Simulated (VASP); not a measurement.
InBiO4:

```
In Bi O
1.0
     3.37823   -3.52978   -0.03278
     3.43139    3.58089    0.09528
     0.06149    0.12112    6.74616
In Bi O
2 2 8
Direct
  0.01038 0.99438 0.01252
  0.98626 0.00446 0.49967
  0.49057 0.50858 0.26724
  0.49494 0.50495 0.75280
  0.31967 0.69113 0.00091
  0.31200 0.69138 0.49284
  0.68374 0.30019 0.99669
  0.68316 0.31127 0.50118
  0.81094 0.82028 0.25071
  0.80663 0.81219 0.74737
  0.20728 0.19340 0.23739
  0.19608 0.18013 0.74915
```

The cell was built by a generator and needn't be a form met in nature.

- Program: VASP 6.6.1
- Task: relaxation of cell and atoms
- Functional: PBE
- Potentials or basis: VASP PAW PBE potentials, release 64 (In_d, Bi_d, O)
- Cutoff: 520 eV
- k mesh: 5 × 5 × 4
- Occupations: gaussian, width 0.15 eV
- Spin: no spin polarisation

At the start: pressure 6.2 GPa; volume 13.60 Å³/atom.

**Question.** Where does the relaxation end?

**Answer.** Over 15 steps the energy falls by 57.7 meV/atom and the volume is 14.01 Å³/atom (+3.0 %); space group Cmmm (No. 65, to 0.05 Å).

Step by step:
| step | energy change (eV) | largest force (eV/Å) | pressure (GPa) | volume (Å³) |
| --- | --- | --- | --- | --- |
| 1 | 0.0000 | 3.4580 | 6.23 | 163.25 |
| 2 | -0.2936 | 1.6843 | -5.88 | 176.04 |
| 3 | -0.5257 | 0.7749 | -1.98 | 170.40 |
| 4 | -0.6458 | 0.3012 | -0.20 | 167.90 |
| 5 | -0.6499 | 0.4251 | 0.45 | 167.32 |
| 6 | -0.6764 | 0.1858 | 0.18 | 167.67 |
| 7 | -0.6778 | 0.2019 | 0.18 | 167.76 |
| 8 | -0.6868 | 0.1304 | -0.22 | 168.23 |
| 9 | -0.6879 | 0.1015 | -0.37 | 168.43 |
| 10 | -0.6908 | 0.0599 | 0.20 | 167.78 |
| 11 | -0.6908 | 0.0543 | 0.16 | 167.82 |
| 12 | -0.6908 | 0.0599 | 0.12 | 167.80 |
| 13 | -0.6916 | 0.0327 | 0.08 | 167.92 |
| 14 | -0.6917 | 0.0420 | 0.04 | 167.95 |
| 15 | -0.6920 | 0.0230 | -0.09 | 168.09 |

Final structure:
```xyz
12
Lattice="3.4503 -3.5907 -0.0009 3.4475 3.5881 0.0006 -0.0006 0.0008 6.7890" Properties=species:S:1:pos:R:3 pbc="T T T"
In    3.4575   -3.5831    0.0030
In    3.4543   -3.5815    3.3975
Bi    3.4538    0.0044    1.7032
Bi    3.4535    0.0062    5.0969
O     3.4503    1.3712    0.0061
O     3.4406    1.3715    3.3992
O     3.4514   -1.3639    0.0046
O     3.4599   -1.3634    3.3997
O     5.5549    0.0040    1.7002
O     5.5542   -0.0013    5.0960
O     1.3520   -0.0065    1.7027
O     1.3520   -0.0101    5.0959
```

Time and hardware: the PBE cell relaxation behind this (12 atoms in its input) took 11 min of wall time on 4 MPI ranks of Intel Xeon Platinum 8559C (Emerald Rapids). Command: `mpirun -np 4 vasp_std > vasp.out`. The host was shared, so the time is rough.
